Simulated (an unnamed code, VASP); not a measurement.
# TeMoS in two plane-wave programs, part 2 of 2

Aim: how closely do two programs agree when they are given the same cell, functional and k mesh? Of the first pair: The structure shown is the start of the unnamed-code relaxation below; VASP solves that cell, so the two are compared at the walk's first step.

VASP 6.6.1 and the unnamed code.

So far: The structure; the unnamed code: relaxation, PBEsol with D3(BJ); VASP: single point, PBEsol with D3(BJ), start cell, pair 1.

**3. VASP: single point, PBEsol with D3(BJ), start cell, pair 1 (continued)**

Level of this step: PBEsol with D3(BJ), no spin polarisation; plane waves and PAW (Mo_sv, S, Te) (VASP).

Numbers of over 12 decimals in the logs are rounded to 6 here.

OUTCAR, selected parts (step 3):

```text
ion  position               nearest neighbor table
   1  0.333  0.667  0.500-   2 2.58   3 2.58   2 2.58   3 2.58   2 2.58   3 2.58
   2  0.667  0.333  0.550-   1 2.58   1 2.58   1 2.58
   3  0.667  0.333  0.450-   1 2.58   1 2.58   1 2.58

  LATTYP: Found a hexagonal cell.
 ALAT       =     3.3675000000
 C/A-ratio  =    10.0965107647

 Subroutine GETGRP returns: Found  6 space group operations
 (whereof  6 operations were pure point group operations)

The static configuration has the point symmetry C_3v.

 Found     12 irreducible k-points:

   k-points           NKPTS =     12   k-points in BZ     NKDIM =     12   number of bands    NBANDS=     19

   dimension x,y,z NGX =    24 NGY =   24 NGZ =  224
   dimension x,y,z NGXF=    48 NGYF=   48 NGZF=  448

   ENCUT  =  400.0 eV  29.40 Ry    5.42 a.u.   5.49  5.49 55.45*2*pi/ulx,y,z

   NELECT =      26.0000    total number of electrons

 k-points in reciprocal lattice and weights: Automatic mesh
   0.00000000  0.00000000  0.00000000       0.012
   0.11111111  0.00000000  0.00000000       0.074
   0.22222222  0.00000000  0.00000000       0.074
   0.33333333  0.00000000  0.00000000       0.074
   0.44444444  0.00000000  0.00000000       0.074
   0.11111111  0.11111111  0.00000000       0.074
   0.22222222  0.11111111  0.00000000       0.148
   0.33333333  0.11111111  0.00000000       0.148
   0.44444444  0.11111111  0.00000000       0.074
   0.22222222  0.22222222  0.00000000       0.074
   0.33333333  0.22222222  0.00000000       0.148
   0.33333333  0.33333333  0.00000000       0.025

 dipolmoment           0.000000      0.000000      0.050949 electrons x Angstroem

 average (electrostatic) potential at core
       1 -84.3030       2 -94.2253       3 -96.8739

 E-fermi :  -2.4156

 k-point     1 :       0.0000    0.0000    0.0000
  band No.  band energies     occupation
    ...
      9      -5.1020      2.00000
     10      -4.7702      2.00000
     11      -4.1321      2.00000
     12      -4.1321      2.00000
     13      -3.3837      2.00000
     14      -0.9870      0.00000
     15      -0.9870      0.00000
     16       1.2393      0.00000
     17       1.2393      0.00000
     18       1.4709      0.00000
    ...

 k-point     2 :       0.1111    0.0000    0.0000
  band No.  band energies     occupation
    ...
      9      -5.1903      2.00000
     10      -4.9492      2.00000
     11      -4.3670      2.00000
     12      -3.9473      2.00000
     13      -3.4389      2.00000
     14      -1.2353      0.00000
     15      -0.9470      0.00000
     16       0.3413      0.00000
     17       1.0921      0.00000
     18       1.7332      0.00000
    ...

 k-point     3 :       0.2222    0.0000    0.0000
  band No.  band energies     occupation
    ...
      9      -5.9621      2.00000
     10      -4.9198      2.00000
     11      -4.4804      2.00000
     12      -4.1549      2.00000
     13      -3.7193      2.00000
     14      -1.3640      0.00000
     15      -1.0493      0.00000
     16      -0.4481      0.00000
     17       0.9652      0.00000
     18       2.3217      0.00000
    ...

 Edisp (eV)   -0.87242

  Total      -1.36640    -1.36640    -0.14769     0.00000     0.00000    -0.00000
  in kB      -6.55639    -6.55639    -0.70866     0.00000     0.00000    -0.00000
  external pressure =       -4.61 kB  Pullay stress =        0.00 kB

  energy-cutoff  :      400.00
  volume of cell :      333.91
      direct lattice vectors                 reciprocal lattice vectors
     3.367500000  0.000000000  0.000000000     0.296956199  0.171447715  0.000000000
    -1.683750000  2.916341000  0.000000000     0.000000000  0.342895430  0.000000000
     0.000000000  0.000000000 34.000000000     0.000000000  0.000000000  0.029411765

 POSITION                                       TOTAL-FORCE (eV/Angst)
 -----------------------------------------------------------------------------------
      0.00000      1.94423     17.00000         0.000000      0.000000      5.270435
      1.68375      0.97211     18.69000        -0.000000      0.000000     -2.647452
      1.68375      0.97211     15.31000        -0.000000      0.000000     -2.622983
 -----------------------------------------------------------------------------------
    total drift:                               -0.000000      0.000392     -0.000653

  FREE ENERGIE OF THE ION-ELECTRON SYSTEM (eV)
  ---------------------------------------------------
  free  energy   TOTEN  =       -21.6076839137 eV

  energy  without entropy=      -21.6076839137  energy(sigma->0) =      -21.60768391

 vacuum level on the upper side and lower side of the slab         2.940         2.001

 total charge
# of ion       s       p       d       tot
------------------------------------------
    1        2.271   6.175   3.972  12.418
    2        1.361   2.227   0.000   3.588
    3        1.385   2.070   0.091   3.547
--------------------------------------------------
tot          5.017  10.472   4.063  19.553

[... 3 further parts left out ...]
```

This run has no spin polarisation, so a moment on Mo, if there is one, isn't seen.

**4. Differences**

Known differences besides the potentials themselves: the unnamed code cuts the interaction across the vacuum, VASP repeats the sheet with a dipole correction (LDIPOL); the data sets hold 36 valence electrons in the unnamed code (on its PAW soft_1 files) and 26 in VASP; the cutoff is 420 eV in the unnamed code and 400 eV in VASP; the unnamed code makes its cores anew for this functional, VASP keeps those of its PBE data sets. Total energies have different zeros and are not compared.

Forces (eV/Å; atoms numbered as in POSCAR):

| atom | unnamed code x, y, z | VASP x, y, z |
| --- | --- | --- |
| Mo1 | 0.000, 0.000, 5.222 | 0.000, 0.000, 5.270 |
| S2 | 0.000, 0.000, -2.654 | 0.000, 0.000, -2.647 |
| Te3 | 0.000, 0.000, -2.568 | 0.000, 0.000, -2.623 |

The forces differ by 24 meV/Å r.m.s., which is 1.1 % of the r.m.s. force of 2.152 eV/Å (both taken over all components). Where the cell holds vacuum, a pressure given here is an average over it and none of the material.

**5. The unnamed code: relaxation, PBEsol with D3(BJ)**

This run makes the geometry at which the two programs are then compared.

The structure compared here is the end of the unnamed-code relaxation.

This is the run of step 2 again, met here at its other cell.

**6. VASP: single point, PBEsol with D3(BJ), relaxed cell, pair 2**

The same cell, functional, mesh and smearing now go to VASP, with its own data sets.

Input file INCAR:

```
SYSTEM = TeMoS
PREC = Accurate
ENCUT = 400
EDIFF = 1E-06
NELM = 120
ISMEAR = -1
SIGMA = 0.02
LREAL = .FALSE.
ALGO = Normal
GGA = PS
IVDW = 12
NBANDS = 19
LASPH = .TRUE.
LORBIT = 11
LWAVE = .FALSE.
LCHARG = .FALSE.
ISIF = 2
LDIPOL = .TRUE.
IDIPOL = 3
DIPOL = 0.5 0.5 0.5
LVHAR = .TRUE.
GGA_COMPAT = .FALSE.
EFERMI = MIDGAP
NELMDL = -8
KPAR = 2
```

Input file POSCAR:

```
TeMoS
1.0
    3.2806026791      0.0000000000      0.0000000000
   -1.6403013396      2.8410852599      0.0000000000
    0.0000000000      0.0000000000     34.0000000000
Mo S Te
1 1 1
Direct
    0.3333333333      0.6666666667      0.5042123134
    0.6666666667      0.3333333333      0.5476624237
    0.6666666667      0.3333333333      0.4481252629
```

Input file KPOINTS:

```
Automatic mesh
0
Gamma
9 9 1
0 0 0
```

Potentials, in the order of the species: Mo_sv, S and Te (PBE family, release 64).

Launch:

```sh
mpirun -np 2 vasp_std
```

What it wrote:

```text
[banner, memory and clock lines left out]
running    2 mpi-ranks, on    1 nodes
[...]
[... a notice as in an earlier step ...]

 LDA part: xc-table for (Slater+PW92), standard interpolation
 POSCAR, INCAR and KPOINTS ok, starting setup
[...]
entering main loop
       N       E                     dE             d eps       ncg     rms          rms(c)
DAV:   1     0.131590351658E+03    0.13159E+03   -0.11381E+04   648   0.815E+02
DAV:   2    -0.976211613647E+01   -0.14135E+03   -0.13774E+03   643   0.185E+02
DAV:   3    -0.223054526015E+02   -0.12543E+02   -0.12483E+02   653   0.514E+01
DAV:   4    -0.224890406219E+02   -0.18359E+00   -0.18309E+00   707   0.675E+00
[...]
DAV:  25    -0.213113359380E+02   -0.34775E-05   -0.45258E-08   407   0.709E-04    0.896E-04
DAV:  26    -0.213113404719E+02   -0.45339E-05   -0.94263E-08   346   0.991E-04    0.853E-04
DAV:  27    -0.213113409012E+02   -0.42930E-06   -0.52429E-09   320   0.357E-04
   1 F= -.22230194E+02 E0= -.22230194E+02  d E =-.134356E-14
```

Hardware: 2 MPI ranks of Intel Xeon Platinum 8375C at 2.90GHz (Ice Lake), shared host.

OUTCAR, selected parts (step 6):

```text
 Edisp (eV)   -0.91885

  Total      -0.06637    -0.06637    -0.06093     0.00000     0.00000     0.00000
  in kB      -0.33553    -0.33553    -0.30806     0.00000     0.00000     0.00000
  external pressure =       -0.33 kB  Pullay stress =        0.00 kB

 POSITION                                       TOTAL-FORCE (eV/Angst)
 -----------------------------------------------------------------------------------
     -0.00000      1.89406     17.14322         0.000000     -0.000000      0.022555
      1.64030      0.94703     18.62052        -0.000000     -0.000000      0.000618
      1.64030      0.94703     15.23626        -0.000000      0.000000     -0.023173
 -----------------------------------------------------------------------------------
    total drift:                                0.000000     -0.000000      0.000146

  FREE ENERGIE OF THE ION-ELECTRON SYSTEM (eV)
  ---------------------------------------------------
  free  energy   TOTEN  =       -22.2301935628 eV

  energy  without entropy=      -22.2301935628  energy(sigma->0) =      -22.23019356

[... 1 part as in an earlier step ...]

[... 2 further parts left out ...]
[key lines of the parts left out:]
E-fermi :  -2.0206
```

**7. Comparison**

What differs besides the data sets and the points named for the pairs above, as far as they apply: the data sets hold 36 valence electrons in the unnamed code (on its PAW soft_1 files) and 26 in VASP. Total energies have different zeros and are not compared.

Compared:

| quantity | unnamed code | VASP | difference |
| --- | --- | --- | --- |
| gap on the k mesh (eV) | 1.311 | 1.325 | -0.014 |

The largest component of a force difference here is 30 meV/Å. A gap on the mesh is an upper bound, since the band edges may lie between its points. Where the cell holds vacuum, a pressure given here is an average over it and none of the material.

**8. Summary of results**

- r.m.s. force difference (single point, PBEsol with D3(BJ), start cell, pair 1): 1.1 % of the r.m.s. force
- r.m.s. force difference (single point, PBEsol with D3(BJ), relaxed cell, pair 2): 13 meV/Å

What this shows: The r.m.s. force difference is 13 meV/Å (single point, PBEsol with D3(BJ), relaxed cell, pair 2), beyond the 12 meV/Å picked in this series as the mark of a large difference. The data sets hold unlike numbers of valence electrons (36 in the unnamed code and 26 in VASP), so part of the differences may come from the potentials. What causes the difference of the single point, PBEsol with D3(BJ), relaxed cell, pair 2 pair stays open here. How closely two codes agree says nothing of how well the functional describes the real material.

[Lines on the potential files, build, host, timing and source positions are cut from VASP's logs without a mark.]

[Logs are printed without paths, hosts, clocks, repeated set-up lines and the standing remarks that a program may print on its own settings, such as how far it seeks lower states.]

[Hosts, paths, dates, database ids (printed as entryN), source tags and the programs' standing remarks are cut or masked in the printed files.]

[VASP runs that did not converge can be left out without a line of their own.]
